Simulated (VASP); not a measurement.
All values below come from PBE GGA, VASP's PBE PAW potentials (set 64) (plane waves; VASP 6.6.1).

VASP ran on this input.

KPOINTS:
```
Automatic mesh
0
Gamma
14 14 14
0 0 0
```

POSCAR:
```
VN
1
    0.0000000000     2.0700000000     2.0700000000
    2.0700000000     0.0000000000     2.0700000000
    2.0700000000     2.0700000000     0.0000000000
V N
1 1
Direct
  0.0000000000   0.0000000000   0.0000000000
  0.5000000000   0.5000000000   0.5000000000
```

**INCAR**
```
# general
SYSTEM  = VN
PREC    = Accurate
ENCUT   = 520
LREAL   = .FALSE.
LASPH   = .TRUE.

# electronic loop
EDIFF   = 1E-6
NELM    = 100
ALGO    = Normal
LMAXMIX = 4

# smearing
ISMEAR  = 1
SIGMA   = 0.1

# functional
GGA     = PE

# ions
IBRION  = 2
NSW     = 60
ISIF    = 3
EDIFFG  = -0.01

# output
LWAVE   = .FALSE.
LCHARG  = .FALSE.
```

POTCAR, in this order: V_sv N (PBE.64 set). Program: vasp_std.

Output

OSZICAR:
```
       N       E                     dE             d eps       ncg     rms          rms(c)
DAV:   1     0.146457401120E+03    0.14646E+03   -0.10026E+04  2704   0.157E+03
DAV:   2    -0.168613549134E+02   -0.16332E+03   -0.15830E+03  2904   0.425E+02
DAV:   3    -0.245499961615E+02   -0.76886E+01   -0.75824E+01  2982   0.937E+01
DAV:   4    -0.246626279024E+02   -0.11263E+00   -0.11249E+00  3039   0.112E+01
DAV:   5    -0.246638191427E+02   -0.11912E-02   -0.11912E-02  3089   0.110E+00    0.292E+01
DAV:   6    -0.205091831179E+02    0.41546E+01   -0.33074E+01  3402   0.730E+01    0.101E+01
DAV:   7    -0.194533282696E+02    0.10559E+01   -0.88846E+00  3145   0.375E+01    0.945E+00
DAV:   8    -0.193140383324E+02    0.13929E+00   -0.83715E-01  2929   0.137E+01    0.128E+00
DAV:   9    -0.192967489152E+02    0.17289E-01   -0.50244E-02  2905   0.330E+00    0.362E-01
DAV:  10    -0.192955910401E+02    0.11579E-02   -0.49994E-03  3236   0.930E-01    0.325E-01
DAV:  11    -0.192952892548E+02    0.30179E-03   -0.23047E-03  2734   0.654E-01    0.152E-01
DAV:  12    -0.192952448552E+02    0.44400E-04   -0.32942E-04  2729   0.262E-01    0.216E-02
DAV:  13    -0.192952445931E+02    0.26206E-06   -0.55758E-06  2769   0.371E-02
   1 F= -.19295245E+02 E0= -.19295275E+02  d E =-.192952E+02
       N       E                     dE             d eps       ncg     rms          rms(c)
DAV:   1    -0.195502151657E+02   -0.25497E+00   -0.58739E+00  2714   0.382E+01    0.636E+00
DAV:   2    -0.193560312528E+02    0.19418E+00   -0.11299E+00  2709   0.169E+01    0.188E+00
DAV:   3    -0.193007943491E+02    0.55237E-01   -0.20698E-01  3095   0.556E+00    0.992E-01
DAV:   4    -0.192921201908E+02    0.86742E-02   -0.40718E-02  2944   0.292E+00    0.439E-01
DAV:   5    -0.192918371004E+02    0.28309E-03   -0.21725E-03  2724   0.687E-01    0.135E-01
DAV:   6    -0.192917115387E+02    0.12556E-03   -0.50708E-04  2854   0.245E-01    0.313E-02
DAV:   7    -0.192917101204E+02    0.14183E-05   -0.65445E-06  2851   0.356E-02    0.182E-02
DAV:   8    -0.192917074742E+02    0.26461E-05   -0.22440E-06  2255   0.127E-02    0.368E-03
DAV:   9    -0.192917074859E+02   -0.11623E-07   -0.35371E-07  1352   0.923E-03
   2 F= -.19291707E+02 E0= -.19291776E+02  d E =0.353711E-02
       N       E                     dE             d eps       ncg     rms          rms(c)
DAV:   1    -0.193895222810E+02   -0.97815E-01   -0.20198E+00  2709   0.229E+01    0.371E+00
DAV:   2    -0.193331038559E+02    0.56418E-01   -0.48953E-01  2725   0.110E+01    0.134E+00
DAV:   3    -0.193011843550E+02    0.31920E-01   -0.91151E-02  3085   0.388E+00    0.539E-01
DAV:   4    -0.192989945718E+02    0.21898E-02   -0.13385E-02  2909   0.139E+00    0.209E-01
DAV:   5    -0.192988974059E+02    0.97166E-04   -0.84358E-04  2822   0.317E-01    0.951E-02
DAV:   6    -0.192988073796E+02    0.90026E-04   -0.39960E-04  2931   0.222E-01    0.342E-02
DAV:   7    -0.192988076716E+02   -0.29200E-06   -0.23631E-05  2739   0.680E-02    0.610E-03
DAV:   8    -0.192988080831E+02   -0.41156E-06   -0.10662E-06  1527   0.168E-02
   3 F= -.19298808E+02 E0= -.19298856E+02  d E =-.356349E-02
```

### OUTCAR
```
------------------------ aborting loop because EDIFF is reached ----------------------------------------
  FORCE on cell =-STRESS in cart. coord.  units (eV):
  Direction    XX          YY          ZZ          XY          YZ          ZX
  --------------------------------------------------------------------------------------
  Total        0.0103764      0.0103764      0.0103764      0.0000000      0.0000000      0.0000000
  in kB        0.9508164      0.9508164      0.9508164      0.0000000      0.0000000      0.0000000
  external PRESSURE =       0.9508164 kB  Pullay stress =       0.0000000 kB
  volume of cell :       17.48
      direct lattice vectors                 reciprocal lattice vectors
     0.000000000  2.060044178  2.060044178    -0.242713241  0.242713241  0.242713241
     2.060044178 -0.000000000  2.060044178     0.242713241 -0.242713241  0.242713241
     2.060044178  2.060044178 -0.000000000     0.242713241  0.242713241 -0.242713241
  FREE ENERGIE OF THE ION-ELECTRON SYSTEM (eV)
  ---------------------------------------------------
  free  energy   TOTEN  =       -19.2988080831 eV

  energy  without entropy=      -19.2989507286  energy(sigma->0) =      -19.29885563

 reached required accuracy - stopping structural energy minimisation
```
(Selected blocks of OUTCAR.)

File CONTCAR:
```
VN
   1.00000000000000
     0.0000000000000000    2.0600441782444072    2.0600441782444072
     2.0600441782444072   -0.0000000000000000    2.0600441782444072
     2.0600441782444072    2.0600441782444072   -0.0000000000000000
  V               N
     1     1
Direct
     0.0000000000000000    0.0000000000000000    0.0000000000000000
     0.5000000000000000    0.5000000000000000    0.5000000000000000
```

The compound is VN in the rock salt structure, which distorts at low temperature. This run relaxes it. Symmetry was kept, so distortions that lower it aren't found. The run is not spin-polarised, so no magnetic state was tried. VASP warned that the highest band is occupied, so more bands are needed.
